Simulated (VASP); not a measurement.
# WSeS in VASP: notebook

The runs below take WSeS through relaxation of cell and atoms, with PBEsol, r2SCAN+rVV10.

All numbers are computed with VASP 6.6.1; they aren't measurements. Logs are shortened: lines on timing, memory, paths and dates and some standing lists are left out, and cuts for length are marked.

**1. The slab as given**

The cell holds a slab with vacuum, 3 atoms: a = 3.208 Å, b = 3.208 Å, c = 21.321 Å, α = 90.00°, β = 90.00°, γ = 120.00°.

The cell was built by a generator and needn't be a form met in nature.

**2. Relaxation of cell and atoms, PBEsol**

Contents of INCAR:

```
SYSTEM = WSeS
PREC = Accurate
ENCUT = 600
EDIFF = 1E-7
ISMEAR = 0
SIGMA = 0.03
LREAL = .FALSE.
LASPH = .TRUE.
NELM = 80
ALGO = Normal
ISIF = 3
LWAVE = .FALSE.
LCHARG = .FALSE.
GGA = PS
IBRION = 2
NSW = 90
EDIFFG = -0.005
LATTICE_CONSTRAINTS = .TRUE. .TRUE. .FALSE.
```

Contents of KPOINTS:

```
Automatic mesh
0
G
  12 12 1
  0 0 0
```

Contents of POSCAR:

```
WSeS                                    
1.0
    3.2083652891      0.0000000000      0.0000000000
   -1.6041826446      2.7785258471      0.0000000000
    0.0000000000      0.0000000000     21.3211447300
  W               S               Se            
     1     1     1
Direct
     0.0000000000000000    1.0000000000000000    0.5027436025591816
     0.3333333300000021    0.6666666699999979    0.5746686144848940
     0.3333333300000021    0.6666666699999979    0.4225877829559244
```

Potentials or basis: VASP PAW PBE potentials, release 64 (W_sv, S, Se).

Command:

```
cat potpaw_PBE.64/W_sv/POTCAR potpaw_PBE.64/S/POTCAR potpaw_PBE.64/Se/POTCAR > POTCAR
mpirun -np 1 vasp_std > vasp.out
```

OUTCAR:

```text
SYSTEM = WSeS
   PREC = Accurate
   ENCUT = 600
   EDIFF = 1E-7
   ISMEAR = 0
   LREAL = .FALSE.
   LASPH = .TRUE.
   NELM = 80
   ISIF = 3
   GGA = PS
   IBRION = 2
   NSW = 90
   EDIFFG = -0.005

 ion  position               nearest neighbor table
   1  0.000  0.000  0.503-   2 2.40   2 2.40   2 2.40   3 2.52   3 2.52   3 2.52
   2  0.333  0.667  0.575-   1 2.40   1 2.40   1 2.40
   3  0.333  0.667  0.423-   1 2.52   1 2.52   1 2.52

  LATTYP: Found a hexagonal cell.
 ALAT       =     3.2083652891
 C/A-ratio  =     6.6454854135

  Lattice vectors:

 A1 = (   3.2083652891,   0.0000000000,   0.0000000000)
 A2 = (  -1.6041826446,   2.7785258471,   0.0000000000)
 A3 = (   0.0000000000,   0.0000000000,  21.3211447300)

Analysis of symmetry for initial positions (statically):
=====================================================================
 Subroutine PRICEL returns:
 Original cell was already a primitive cell.

 Routine SETGRP: Setting up the symmetry group for a
 hexagonal supercell.

 Subroutine GETGRP returns: Found  6 space group operations
 (whereof  6 operations were pure point group operations)
 out of a pool of 24 trial point group operations.

The static configuration has the point symmetry C_3v.

Analysis of symmetry for dynamics (positions and initial velocities):
=====================================================================
 Subroutine PRICEL returns:
 Original cell was already a primitive cell.

 Routine SETGRP: Setting up the symmetry group for a
 hexagonal supercell.

 Subroutine GETGRP returns: Found  6 space group operations
 (whereof  6 operations were pure point group operations)
 out of a pool of 24 trial point group operations.

The dynamic configuration has the point symmetry C_3v.

 Subroutine INISYM returns: Found  6 space group operations
 (whereof  6 operations are pure point group operations),
 and found     1 'primitive' translations

----------------------------------------------------------------------------------------

                                     Primitive cell

  volume of cell :     190.0679

  direct lattice vectors                    reciprocal lattice vectors
     3.208365289  0.000000000  0.000000000     0.311685207  0.179951538  0.000000000
    -1.604182645  2.778525847  0.000000000     0.000000000  0.359903076  0.000000000
     0.000000000  0.000000000 21.321144730     0.000000000  0.000000000  0.046901797

  length of vectors
[... 70 lines left out ...]
   ISTART =      0    job   : 0-new  1-cont  2-samecut
   ICHARG =      2    charge: 1-file 2-atom 10-const
   ISPIN  =      1    spin polarized calculation?
   LNONCOLLINEAR =      F non collinear calculations
   LSORBIT =      F    spin-orbit coupling
   LASPH  =      T    aspherical Exc in radial PAW
   ENCUT  =  600.0 eV  44.10 Ry    6.64 a.u.   6.41  6.41 42.58*2*pi/ulx,y,z
   NELM   =     80;   NELMIN=  2; NELMDL= -5     # of ELM steps
   EDIFF  = 0.1E-06   stopping-criterion for ELM
   LREAL  =      F    real-space projection
   EDIFFG = -.5E-02   stopping-criterion for IOM
   NSW    =     90    number of steps for IOM
   IBRION =      2    ionic relax: 0-MD 1-quasi-New 2-CG
   NFREE  =      1    steps in history (QN), initial steepest desc. (CG)
   ISIF   =      3    stress and relaxation
   ISYM   =      2    0-nonsym 1-usesym 2-fastsym
   POTIM  = 0.5000    time-step for ionic-motion
   TEBEG  =    0.0;   TEEND  =   0.0 temperature during run
   PSTRESS=    0.0 pullay stress
   NELECT =      26.0000    total number of electrons
   NUPDOWN=      -1.0000    fix difference up-down
   EMIN   =  10.00;   EMAX   =-10.00  energy-range for DOS
   EFERMI =   0.00;   METHOD = LEGACY
   ISMEAR =     0;   SIGMA  =   0.03  broadening in eV -4-tet -1-fermi 0-gaus
   EFERMI_NEDOS =   21; number of points for ismear=-14 and -15
   IALGO  =     38    algorithm
   IMIX   =      4    mixing-type and parameters
     AMIX     =   0.40;   BMIX     =  1.00
     AMIX_MAG =   1.60;   BMIX_MAG =  1.00
  volume/ion in A,a.u.               =      63.36       427.55
  Fermi-wavevector in a.u.,A,eV,Ry     =   0.843522  1.594025  9.680942  0.711529
  Thomas-Fermi vector in A             =   1.958403
   LORBIT       =      0    0 simple, 1 ext, 2 COOP (PROOUT), +10 PAW based schemes
   GGA     = PS    functional components
   LHFCALC =     F    Hartree Fock is set to
   AEXX    =    0.0000 exact exchange contribution
   IVDW    =     0    specifies the selected vdW correction
   LEPSILON=     F    determine dielectric tensor
   LRPA    =     F    only Hartree local field effects (RPA)
 conjugate gradient relaxation of ions
 non-spin polarized calculation
 Gauss-broadening in eV      SIGMA  =   0.03
  energy-cutoff  :      600.00
  volume of cell :      190.07
 maximum number of plane-waves:      6397
 NGX is ok and might be reduce to    28
   NGX = 13   NGY = 13   NGZ = 85

--------------------------------------- Ionic step        1  -------------------------------------------

 number of electron      25.9999998 magnetization

 Free energy of the ion-electron system (eV)
  ---------------------------------------------------
  ext. energy  EPLUGINS =         0.00000000
  ---------------------------------------------------
  free energy    TOTEN  =       -24.21528409 eV

  energy without entropy =      -24.21528409  energy(sigma->0) =      -24.21528409

------------------------ aborting loop because EDIFF is reached ----------------------------------------

  FORCE on cell =-STRESS in cart. coord.  units (eV):
  Direction    XX          YY          ZZ          XY          YZ          ZX
  --------------------------------------------------------------------------------------
  -------------------------------------------------------------------------------------
  Total        0.0159825      0.0159825      0.0089521     -0.0000000      0.0000000      0.0000000
  in kB        0.1347241      0.1347241      0.0754621     -0.0000000      0.0000000      0.0000000
  external PRESSURE =       0.1149701 kB  Pullay stress =       0.0000000 kB
[... 61 lines left out ...]
--------------------------------------- Ionic step        3  -------------------------------------------

 number of electron      25.9999998 magnetization

 Free energy of the ion-electron system (eV)
  ---------------------------------------------------
  ext. energy  EPLUGINS =         0.00000000
  ---------------------------------------------------
  free energy    TOTEN  =       -24.21528633 eV

  energy without entropy =      -24.21528633  energy(sigma->0) =      -24.21528633

 E-fermi :  -1.7593     XC(G=0):  -3.7221

 val. band max:       -1.9447504692   @ k =   0.3333   0.3333   0.0000
 cond. band min:      -0.1235421324   @ k =   0.1667   0.1667   0.0000
 fundamental gap:      1.8212083368
 Fermi energy:        -1.7593252177

 k-point     1 :       0.0000    0.0000    0.0000
  band No.  band energies     occupation
      1     -75.8429      2.00000
      2     -40.1151      2.00000
      3     -39.9415      2.00000
      4     -39.9415      2.00000
      5     -16.8531      2.00000
      6     -15.2917      2.00000
[... 399 lines left out ...]
  FREE ENERGIE OF THE ION-ELECTRON SYSTEM (eV)
  ---------------------------------------------------
  free  energy   TOTEN  =       -24.2152863278 eV

  energy  without entropy=      -24.2152863278  energy(sigma->0) =      -24.21528633

 reached required accuracy - stopping structural energy minimisation
```

It took 2.8 min on 1 thread of AMD EPYC 9R45 (Zen 5), shared host; peak memory 0.41 GiB.

Results:

* Free energy: -24.2153 eV
* Relaxed volume: 63.37 Å³/atom
* Relaxed cell: a = 3.209 Å, b = 3.209 Å, c = 21.321 Å, α = 90.00°, β = 90.00°, γ = 120.00°
* Space group after relaxing (to 0.05 Å): P3m1 (No. 156)
* Energy gained by relaxing: 0.0 meV/atom
* Ionic steps: 3
* Band gap on the k mesh: 1.82 eV, indirect (least direct gap 1.83 eV)

Final structure:
```
W S Se
1.0
     3.20869    0.00000    0.00000
    -1.60435    2.77881    0.00000
     0.00000    0.00000   21.32114
W S Se
1 1 1
Direct
  0.00000 0.00000 0.50275
  0.33333 0.66667 0.57467
  0.33333 0.66667 0.42258
```

Caveat: the PAW data sets were made with another functional, which shifts forces and pressure a little; spin-orbit coupling is left out, which moves the levels of the heavy elements. As with any semilocal functional, this PBEsol gap is likely too small.

**3. Relaxation of cell and atoms, r2SCAN+rVV10**

This run uses another cell than the first one, of 77.02 Å³/atom, 1.216 times its volume.

Contents of INCAR:

```
PREC = Accurate
ENCUT = 600
EDIFF = 1E-6
ISMEAR = 0
SIGMA = 0.03
LREAL = False
LASPH = True
NELM = 120
ALGO = Normal
ISIF = 3
LWAVE = False
LCHARG = False
METAGGA = R2SCAN
LMIXTAU = True
LUSE_VDW = True
IVDW_NL = 2
BPARAM = 11.95
CPARAM = 0.0093
IBRION = 2
NSW = 90
EDIFFG = -0.01
LATTICE_CONSTRAINTS = .TRUE. .TRUE. .FALSE.
KPAR = 2
```

Contents of KPOINTS:

```
Automatic mesh
0
Gamma
  12 12 1
```

Contents of POSCAR:

```
WSeS
1.0
    3.5375667200      0.0000000000      0.0000000000
   -1.7687833600      3.0636226500      0.0000000000
    0.0000000000      0.0000000000     21.3211447300
W S Se
1 1 1
Direct
    0.0000000000      0.0000000000      0.5000000000
    0.3333333300      0.6666666700      0.5778838300
    0.3333333300      0.6666666700      0.4221161700
```

Potentials or basis: VASP PAW PBE potentials, release 64 (W_sv, S, Se).

Command:

```
cat potpaw_PBE.64/W_sv/POTCAR potpaw_PBE.64/S/POTCAR potpaw_PBE.64/Se/POTCAR > POTCAR
mpirun -np 2 vasp_std > vasp.out
```

Wall time 1.7 h (2 MPI ranks of AMD EPYC 9R45 (Zen 5), shared host); peak memory 1 GiB.

Results (log left out):

```
Free energy                            : -75.1994 eV
Relaxed volume                         : 64.52 Å³/atom
Relaxed cell                           : a = 3.238 Å, b = 3.238 Å, c = 21.321 Å, α = 90.00°, β = 90.00°, γ = 120.00°
Space group after relaxing (to 0.05 Å) : P3m1 (No. 156)
Energy gained by relaxing              : 361.7 meV/atom
Ionic steps                            : 15
Largest force after relaxing           : 0.009 eV/Å
Band gap on the k mesh                 : 1.84 eV, direct
```

Forces in eV/Å, atoms in the order of the input:
```
W    0.000  0.000  0.009
S    0.000  0.000 -0.004
Se   0.000  0.000 -0.005
```

The path:
```
step  energy change (eV)  largest force (eV/Å)  pressure (GPa)  volume (Å³)
   1              0.0000                2.8151           -5.85       231.07
   2             -0.0336                4.2426           11.52       167.25
   3             -1.0755                0.7087           -0.07       194.97
   4             -1.0767                0.6675            0.17       194.11
   5             -1.0765                0.6325            0.36       193.41
   6             -1.0749                0.7868            0.09       193.62
   7             -1.0838                0.1657            0.22       193.51
   8             -1.0844                0.0363           -0.17       194.45
   9             -1.0847                0.0345           -0.03       194.12
  10             -1.0847                0.0393           -0.02       194.10
  11             -1.0847                0.0212            0.00       193.78
  12             -1.0850                0.0187            0.00       193.62
  13             -1.0850                0.0206            0.00       193.58
  14             -1.0849                0.0179            0.00       193.55
  15             -1.0850                0.0087            0.00       193.57
```

Final structure:
```
W S Se
1.0
     3.23779    0.00000    0.00000
    -1.61890    2.80401    0.00000
     0.00000    0.00000   21.32114
W S Se
1 1 1
Direct
  0.00000 0.00000 0.50266
  0.33333 0.66667 0.57442
  0.33333 0.66667 0.42292
```

Levels at points of the mesh, in eV from the valence-band top:
| k point | band 10 | band 11 | band 12 | band 13 | band 14 | band 15 | band 16 | band 17 |
| --- | --- | --- | --- | --- | --- | --- | --- | --- |
| (0.00, 0.00, 0.00) | -2.34 | -1.38 | -1.38 | -0.05 | 3.13 | 3.13 | 3.37 | 3.37 |
| (0.50, 0.00, 0.00) | -3.41 | -2.26 | -1.14 | -0.96 | 2.82 | 3.18 | 4.20 | 4.86 |

Caveat: the volume moved by over 15 % at a fixed basis, so the end points are rough; the PAW data sets were made with another functional, which shifts forces and pressure a little; spin-orbit coupling is left out, which moves the levels of the heavy elements. r2SCAN opens gaps a little over a GGA but as a rule still falls short of measured ones.

[end of part 1 of 2]
